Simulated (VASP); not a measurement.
```
GaN
1.0
    1.60958    -2.67635     0.00000
    1.60958     2.67635     0.00000
    0.00000     0.00000     5.23962
Ga N
2 2
Direct
  0.66667   0.33333   0.50004
  0.33333   0.66667   0.00004
  0.66667   0.33333   0.87696
  0.33333   0.66667   0.37696
```

The numbers are results of PBE GGA, VASP's PBE PAW potentials (set 64) (plane waves; VASP), not measurements. Numerical set-up: 600 eV cut-off, 8×8×4 Γ-centred mesh, Gaussian smearing of 0.050 eV, potentials Ga_d N.

**Question.** Give the stress tensor in GPa (positive for a compressed cell).

**Answer.** 
```
 4.01   0.00   0.00
 0.00  17.24   0.00
 0.00   0.00   2.63
```
The pressure is its mean diagonal, 7.96 GPa.

The compound is GaN in the wurtzite structure. This cell was strained or had an atom moved on purpose.
